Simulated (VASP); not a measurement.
Calculation: modified Becke-Johnson potential (mBJ) with spin-orbit coupling, VASP's PBE PAW potentials (set 64) (plane waves; VASP 6.6.1).

VASP ran on this input.

File POSCAR:
```
Sn
1
    4.5561289732     0.0000000000     0.0000000000
    0.0000000000     4.5561289732     0.0000000000
    0.0000000000     0.0000000000     6.5972146919
Sn
4
Direct
  0.0000000000   0.0000000000   0.0000000000
  0.5000000000   0.0000000000   0.2500000000
  0.5000000000   0.5000000000   0.5000000000
  0.0000000000   0.5000000000   0.7500000000
```

File KPOINTS_OPT:
```
k-points along high-symmetry lines
15
Line-mode
Reciprocal
  0.000000   0.000000   0.000000 ! GAMMA
  0.500000   0.500000   0.000000 ! S

  0.000000   0.000000   0.000000 ! GAMMA
  0.000000   0.000000   0.500000 ! Z

  0.000000   0.000000   0.000000 ! GAMMA
  0.500000   0.000000   0.000000 ! X

  0.000000   0.000000   0.000000 ! GAMMA
  0.000000   0.500000   0.000000 ! Y

  0.000000   0.000000   0.000000 ! GAMMA
  0.500000   0.000000   0.500000 ! U

  0.000000   0.000000   0.000000 ! GAMMA
  0.000000   0.500000   0.500000 ! T

  0.500000   0.500000   0.000000 ! S
  0.500000   0.500000   0.500000 ! R

  0.000000   0.000000   0.500000 ! Z
  0.500000   0.500000   0.500000 ! R
```

**INCAR**
```
SYSTEM=Sn
PREC=Accurate; ENCUT=400; LREAL=.FALSE.
LASPH=.TRUE.
EDIFF=1E-6; NELM=200; ALGO=Normal
LMAXMIX=4; LMIXTAU=.TRUE.
ISMEAR=0; SIGMA=0.05
METAGGA=MBJ; GGA_COMPAT=.FALSE.
MAGMOM=12*0; LSORBIT=.TRUE.
ISIF=0
LWAVE=.FALSE.; LCHARG=.FALSE.; LORBIT=11
```

KPOINTS:
```
Automatic mesh
0
Gamma
  5 5 4
0 0 0
```

POTCAR, in this order: Sn_d (PBE.64 set). Program: vasp_ncl.

The run wrote:

### OSZICAR
```
       N       E                     dE             d eps       ncg     rms          rms(c)
DAV:   1     0.178423872445E+04    0.17842E+04   -0.23553E+04  2432   0.211E+03
DAV:   2     0.127274414477E+04   -0.51149E+03   -0.50176E+03  2376   0.599E+02
DAV:   3     0.118015397517E+04   -0.92590E+02   -0.89709E+02  2666   0.223E+02
DAV:   4     0.117441549621E+04   -0.57385E+01   -0.56841E+01  2680   0.633E+01
DAV:   5     0.117415835095E+04   -0.25715E+00   -0.25679E+00  3430   0.117E+01    0.883E+00
DAV:   6     0.117484269704E+04    0.68435E+00   -0.93604E+00  2468   0.247E+01    0.537E+00
DAV:   7     0.117314767259E+04   -0.16950E+01   -0.62458E+01  2646   0.552E+01    0.435E+00
DAV:   8     0.117638627112E+04    0.32386E+01   -0.19382E+01  2394   0.327E+01    0.117E+00
DAV:   9     0.117525478209E+04   -0.11315E+01   -0.34660E+00  2514   0.693E+00    0.144E+00
DAV:  10     0.117508677819E+04   -0.16800E+00   -0.23435E-01  2648   0.227E+00    0.181E+00
DAV:  11     0.117460458340E+04   -0.48219E+00   -0.33288E-01  2468   0.187E+00    0.218E+00
DAV:  12     0.117554392933E+04    0.93935E+00   -0.12395E+01  2554   0.184E+01    0.265E+00
DAV:  13     0.117583601779E+04    0.29209E+00   -0.28284E+00  2472   0.608E+00    0.244E+00
DAV:  14     0.117600440816E+04    0.16839E+00   -0.15940E-01  2556   0.146E+00    0.246E+00
DAV:  15     0.117614216239E+04    0.13775E+00   -0.17028E-02  2580   0.678E-01    0.265E+00
DAV:  16     0.117617799707E+04    0.35835E-01   -0.32383E-02  2532   0.763E-01    0.275E+00
DAV:  17     0.117617481739E+04   -0.31797E-02   -0.61103E-03  2696   0.584E-01    0.275E+00
DAV:  18     0.117602006185E+04   -0.15476E+00   -0.16628E-01  2430   0.281E+00    0.221E+00
DAV:  19     0.117590142329E+04   -0.11864E+00   -0.75110E-02  2582   0.905E-01    0.221E+00
DAV:  20     0.117568923610E+04   -0.21219E+00   -0.93074E-02  2754   0.362E+00    0.203E+00
DAV:  21     0.117553471395E+04   -0.15452E+00   -0.23965E-02  2440   0.688E-01    0.224E+00
DAV:  22     0.117548114915E+04   -0.53565E-01   -0.59478E-03  2644   0.355E-01    0.224E+00
DAV:  23     0.117549289567E+04    0.11747E-01   -0.13318E-03  2824   0.385E-01    0.221E+00
DAV:  24     0.117548152798E+04   -0.11368E-01   -0.34780E-03  2862   0.721E-01    0.211E+00
DAV:  25     0.117579611274E+04    0.31458E+00   -0.61480E-02  2496   0.692E-01    0.993E-01
DAV:  26     0.117640744128E+04    0.61133E+00   -0.22120E-02  2578   0.159E+00    0.657E-01
DAV:  27     0.117651971266E+04    0.11227E+00   -0.82662E-03  2482   0.422E-01    0.605E-01
DAV:  28     0.117644516308E+04   -0.74550E-01   -0.10430E-02  2462   0.820E-01    0.388E-01
DAV:  29     0.117622740139E+04   -0.21776E+00   -0.22605E-02  2578   0.117E+00    0.274E-01
DAV:  30     0.117620845421E+04   -0.18947E-01   -0.11803E-02  2386   0.494E-01    0.214E-01
DAV:  31     0.117619727494E+04   -0.11179E-01   -0.40701E-03  2592   0.290E-01    0.643E-02
DAV:  32     0.117619478779E+04   -0.24872E-02   -0.21681E-03  2406   0.254E-01    0.964E-02
DAV:  33     0.117621777626E+04    0.22988E-01   -0.42305E-04  2798   0.809E-02    0.655E-02
DAV:  34     0.117626011094E+04    0.42335E-01   -0.41208E-04  2570   0.136E-01    0.139E-02
DAV:  35     0.117626208916E+04    0.19782E-02   -0.23703E-04  2602   0.150E-01    0.178E-02
DAV:  36     0.117626342702E+04    0.13379E-02   -0.22867E-05  2760   0.272E-02    0.193E-02
DAV:  37     0.117626039548E+04   -0.30315E-02   -0.88849E-06  1720   0.150E-02    0.232E-02
DAV:  38     0.117626425875E+04    0.38633E-02   -0.15403E-05  3098   0.453E-02    0.137E-02
DAV:  39     0.117626668719E+04    0.24284E-02   -0.84955E-06  1820   0.155E-02    0.913E-03
DAV:  40     0.117627138896E+04    0.47018E-02   -0.75533E-06  2846   0.303E-02    0.297E-03
DAV:  41     0.117627155013E+04    0.16117E-03   -0.15466E-06  1824   0.113E-02    0.224E-03
DAV:  42     0.117627132861E+04   -0.22152E-03   -0.26789E-07  1238   0.299E-03    0.173E-03
DAV:  43     0.117627112733E+04   -0.20127E-03   -0.22335E-07  1260   0.227E-03    0.138E-03
DAV:  44     0.117627139169E+04    0.26436E-03   -0.17928E-07  1228   0.341E-03    0.559E-04
DAV:  45     0.117627146986E+04    0.78164E-04   -0.62831E-08  1224   0.169E-03    0.303E-04
DAV:  46     0.117627156096E+04    0.91099E-04   -0.70151E-08  1222   0.124E-03    0.226E-04
DAV:  47     0.117627156182E+04    0.86410E-06   -0.31191E-08  1218   0.946E-04
   1 F= 0.11762716E+04 E0= 0.11762717E+04  d E =-.216649E-03  mag=    -0.0000     0.0000    -0.0000
       N       E                     dE             ncg
       N       E                     dE             ncg
       N       E                     dE             ncg
       N       E                     dE             ncg
       N       E                     dE             ncg
       N       E                     dE             ncg
       N       E                     dE             ncg
```

**OUTCAR**
```
------------------------ aborting loop because EDIFF is reached ----------------------------------------
  volume of cell :      136.95
      direct lattice vectors                 reciprocal lattice vectors
     4.556128973  0.000000000  0.000000000     0.219484568  0.000000000  0.000000000
     0.000000000  4.556128973  0.000000000     0.000000000  0.219484568  0.000000000
     0.000000000  0.000000000  6.597214692     0.000000000  0.000000000  0.151579120
 POSITION                                       TOTAL-FORCE (eV/Angst)
 -----------------------------------------------------------------------------------
      0.00000      0.00000      0.00000         0.000000      0.000000      0.000000
      2.27806      0.00000      1.64930         0.000000     -0.000000     -0.000000
      2.27806      2.27806      3.29861        -0.000000      0.000000      0.000000
      0.00000      2.27806      4.94791         0.000000     -0.000000     -0.000000
 -----------------------------------------------------------------------------------
    total drift:                                0.000000      0.000000      0.000000
  FREE ENERGIE OF THE ION-ELECTRON SYSTEM (eV)
  ---------------------------------------------------
  free  energy   TOTEN  =      1176.2715618203 eV

  energy  without entropy=     1176.2717784692  energy(sigma->0) =     1176.27167014

     CMBJ =    1.0000

     CMBJA=   -0.0120

     CMBJB=    1.0230

     CMBJE=    0.5000

    CMBJ =    1.1975

 total charge

# of ion       s       p       d       tot
------------------------------------------
    1        1.029   1.253   9.969  12.250
    2        1.029   1.253   9.969  12.250
    3        1.029   1.253   9.969  12.250
    4        1.029   1.253   9.969  12.250
--------------------------------------------------
tot          4.115   5.011  39.874  49.000

 magnetization (x)

# of ion       s       p       d       tot
------------------------------------------
    1        0.000   0.000  -0.000   0.000
    2        0.000   0.000  -0.000   0.000
    3        0.000   0.000  -0.000   0.000
    4        0.000   0.000  -0.000   0.000
--------------------------------------------------
tot          0.000   0.000  -0.000   0.000

 magnetization (y)

# of ion       s       p       d       tot
------------------------------------------
    1        0.000  -0.000  -0.000  -0.000
    2       -0.000  -0.000  -0.000  -0.000
    3        0.000  -0.000  -0.000  -0.000
    4        0.000  -0.000  -0.000  -0.000
--------------------------------------------------
tot          0.000  -0.000  -0.000  -0.000

 magnetization (z)

# of ion       s       p       d       tot
------------------------------------------
    1        0.000   0.000   0.000   0.000
    2       -0.000   0.000  -0.000  -0.000
    3        0.000   0.000  -0.000   0.000
    4       -0.000   0.000   0.000   0.000
--------------------------------------------------
tot         -0.000   0.000  -0.000   0.000

 Ion:    1  E_soc:     -0.1086419

 Ion:    2  E_soc:     -0.1086419

 Ion:    3  E_soc:     -0.1086419

 Ion:    4  E_soc:     -0.1086419
```
(Selected blocks of OUTCAR.)

OUTCAR:
```
 val. band max:        5.8149574819   @ k =   0.0000   0.0000   0.0000

 cond. band min:       5.9127896057   @ k =   0.0000   0.0000   0.0000


 Fermi energy:         5.8638735440

 k-point     1 :       0.0000    0.0000    0.0000
  band No.  band energies     occupation
      1     -17.0423      1.00000
      2     -17.0423      1.00000
      3     -17.0372      1.00000
      4     -17.0372      1.00000
      5     -17.0322      1.00000
      6     -17.0322      1.00000
      7     -17.0322      1.00000
      8     -17.0322      1.00000
      9     -16.9439      1.00000
     10     -16.9439      1.00000
     11     -16.9439      1.00000
     12     -16.9439      1.00000
     13     -16.9348      1.00000
     14     -16.9348      1.00000
     15     -16.9340      1.00000
     16     -16.9340      1.00000
     17     -16.1351      1.00000
     18     -16.1351      1.00000
     19     -16.0206      1.00000
     20     -16.0206      1.00000
     21     -16.0206      1.00000
     22     -16.0206      1.00000
     23     -15.9194      1.00000
     24     -15.9194      1.00000
     25     -15.9194      1.00000
     26     -15.9194      1.00000
     27     -15.9132      1.00000
     28     -15.9132      1.00000
     29     -15.9132      1.00000
     30     -15.9132      1.00000
     31     -15.8588      1.00000
     32     -15.8588      1.00000
     33     -15.8583      1.00000
     34     -15.8583      1.00000
     35     -15.7683      1.00000
     36     -15.7683      1.00000
     37     -15.7683      1.00000
     38     -15.7683      1.00000
     39     -15.7620      1.00000
     40     -15.7620      1.00000
     41      -4.8765      1.00000
     42      -4.8765      1.00000
     43      -1.8443      1.00000
     44      -1.8443      1.00000
     45      -1.8443      1.00000
     46      -1.8443      1.00000
     47       3.2600      1.00000
     48       3.2600      1.00000
     49       3.2600      1.00000
     50       3.2600      1.00000
     51       5.2189      1.00000
...
```

mBJ is a potential without an energy functional, so only the levels count. The band edges printed above come from the 5 × 5 × 4 mesh alone. At the points sampled on the line from Γ to Z the gap shrinks to about 0.01 eV, so the wider gap at Γ isn't the crystal's gap. The small remainder isn't a true gap either, but reflects the spacing of the points: grey tin compressed in-plane is a Dirac semimetal, whose bands cross on this line.

The compound is Sn in the diamond structure, grey tin, stable below 13 °C. This cell is a film compressed equally along both in-plane axes and stretched along c: its c/a is 1.448, against √2 for the cubic crystal in the same setting.
